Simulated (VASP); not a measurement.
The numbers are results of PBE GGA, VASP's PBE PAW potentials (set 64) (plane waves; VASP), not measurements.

Input for VASP

### INCAR
```
SYSTEM=Tl27Br27
PREC=Normal; ENCUT=400; LREAL=Auto
LASPH=T; SYMPREC=1E-4
EDIFF=1E-6; NELM=100; NELMIN=4
ALGO=Fast; LMAXMIX=4
ISMEAR=0; SIGMA=0.05
GGA=PE
LWAVE=F; LCHARG=F; LORBIT=11
LVHAR=T
```

**KPOINTS**
```
K-points
0
Gamma
  1 1 1
0 0 0
```

POSCAR:
```
Tl27Br27
1
   12.1499839509     0.0000000000     0.0000000000
    0.0000000000    12.1499839509     0.0000000000
    0.0000000000     0.0000000000    12.1499839509
Tl Br
27 27
Direct
  0.0000000000   0.0000000000   0.0000000000
  0.0000000000   0.0000000000   0.3333330000
  0.0000000000   0.0000000000   0.6666670000
  0.0000000000   0.3333330000   0.0000000000
  0.0000000000   0.3333330000   0.3333330000
  0.0000000000   0.3333330000   0.6666670000
  0.0000000000   0.6666670000   0.0000000000
  0.0000000000   0.6666670000   0.3333330000
  0.0000000000   0.6666670000   0.6666670000
  0.3333330000   0.0000000000   0.0000000000
  0.3333330000   0.0000000000   0.3333330000
  0.3333330000   0.0000000000   0.6666670000
  0.3333330000   0.3333330000   0.0000000000
  0.3333330000   0.3333330000   0.3333330000
  0.3333330000   0.3333330000   0.6666670000
  0.3333330000   0.6666670000   0.0000000000
  0.3333330000   0.6666670000   0.3333330000
  0.3333330000   0.6666670000   0.6666670000
  0.6666670000   0.0000000000   0.0000000000
  0.6666670000   0.0000000000   0.3333330000
  0.6666670000   0.0000000000   0.6666670000
  0.6666670000   0.3333330000   0.0000000000
  0.6666670000   0.3333330000   0.3333330000
  0.6666670000   0.3333330000   0.6666670000
  0.6666670000   0.6666670000   0.0000000000
  0.6666670000   0.6666670000   0.3333330000
  0.6666670000   0.6666670000   0.6666670000
  0.1666670000   0.1666670000   0.1666670000
  0.1666670000   0.1666670000   0.5000000000
  0.1666670000   0.1666670000   0.8333330000
  0.1666670000   0.5000000000   0.1666670000
  0.1666670000   0.5000000000   0.5000000000
  0.1666670000   0.5000000000   0.8333330000
  0.1666670000   0.8333330000   0.1666670000
  0.1666670000   0.8333330000   0.5000000000
  0.1666670000   0.8333330000   0.8333330000
  0.5000000000   0.1666670000   0.1666670000
  0.5000000000   0.1666670000   0.5000000000
  0.5000000000   0.1666670000   0.8333330000
  0.5000000000   0.5000000000   0.1666670000
  0.5000000000   0.5000000000   0.5000000000
  0.5000000000   0.5000000000   0.8333330000
  0.5000000000   0.8333330000   0.1666670000
  0.5000000000   0.8333330000   0.5000000000
  0.5000000000   0.8333330000   0.8333330000
  0.8333330000   0.1666670000   0.1666670000
  0.8333330000   0.1666670000   0.5000000000
  0.8333330000   0.1666670000   0.8333330000
  0.8333330000   0.5000000000   0.1666670000
  0.8333330000   0.5000000000   0.5000000000
  0.8333330000   0.5000000000   0.8333330000
  0.8333330000   0.8333330000   0.1666670000
  0.8333330000   0.8333330000   0.5000000000
  0.8333330000   0.8333330000   0.8333330000
```

POTCAR, in this order: Tl_d Br (PBE.64 set). Program: vasp_gam. Read from the step before: WAVECAR.

The supercell is sampled at Γ alone, which is coarse: total energies, pressure and levels can be off, energies of defects by several tenths of an eV.

### Question
What does the run give for the energy per atom (σ→0)?

### Answer

The energy per atom (σ→0) is -2.768 eV/atom.

OSZICAR:
```
       N       E                     dE             d eps       ncg     rms          rms(c)
DAV:   1    -0.149457310151E+03   -0.14946E+03   -0.73972E-05   716   0.115E-02    0.128E-02
RMM:   2    -0.149457304068E+03    0.60825E-05   -0.16398E-05   513   0.474E-03    0.449E-03
RMM:   3    -0.149457303947E+03    0.12168E-06   -0.65533E-06   549   0.283E-03    0.165E-03
RMM:   4    -0.149457303772E+03    0.17491E-06   -0.48300E-07   250   0.963E-04
   1 F= -.14945730E+03 E0= -.14945730E+03  d E =-.324613E-12
```

The cell is a supercell, built from a database entry that may be metastable or hypothetical.
